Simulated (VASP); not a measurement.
Here is the system:

```xyz
4
Lattice="-3.1385 3.1400 3.1400 3.1385 -3.1421 3.1421 1.5692 1.5711 -1.5711" Properties=species:S:1:pos:R:3 pbc="T T T"
W      0.0000     0.0000     0.0000
W      1.5692    -1.5711     1.5711
Mo    -1.5692     1.5700     1.5700
Mo     0.0000    -0.0011     3.1411
```

The numbers are results of PBEsol GGA, VASP's PBE PAW potentials (set 64) (plane waves; VASP), not measurements. Settings: 400 eV cut-off, 8×8×15 Γ-centred mesh, tetrahedra with Blöchl corrections, potentials W_sv Mo_sv.

Unless said otherwise, spin-orbit coupling is left out, though it shifts the bands of the heavy elements here.

Q: Tabulate the total density of states (states/eV per cell) of the occupied valence bands, up to just above the Fermi level, against energy (eV; zero at the valence-band maximum or, without a gap, the Fermi level).

A: 
```
E (eV) | DOS (states/eV)
    -9.94 |  0.00
    -9.40 |  0.00
    -8.86 |  0.00
    -8.21 | # 0.16
    -7.67 | # 0.28
    -7.13 | ## 0.46
    -6.59 | ## 0.58
    -6.05 | ##### 1.25
    -5.51 | ########## 2.51
    -4.97 | ############### 3.88
    -4.32 | ################### 4.96
    -3.78 | ###### 1.65
    -3.23 | ############################## 7.86
    -2.69 | ################ 4.32
    -2.15 | ###################### 5.67
    -1.50 | ################## 4.70
    -0.96 | ####### 1.92
    -0.42 | ###### 1.58
     0.12 | ######### 2.26
```
The table stops there because the run held too few empty bands (33 bands for 56 electrons) to give the density of states further up.
Within 2 eV below the Fermi level the largest weight inside VASP's projection spheres is Mo d, then W d.

The structure was generated: Mo2W2 was put into an ordered model structure (Cmmm), which need not be its known phase. It was relaxed first.
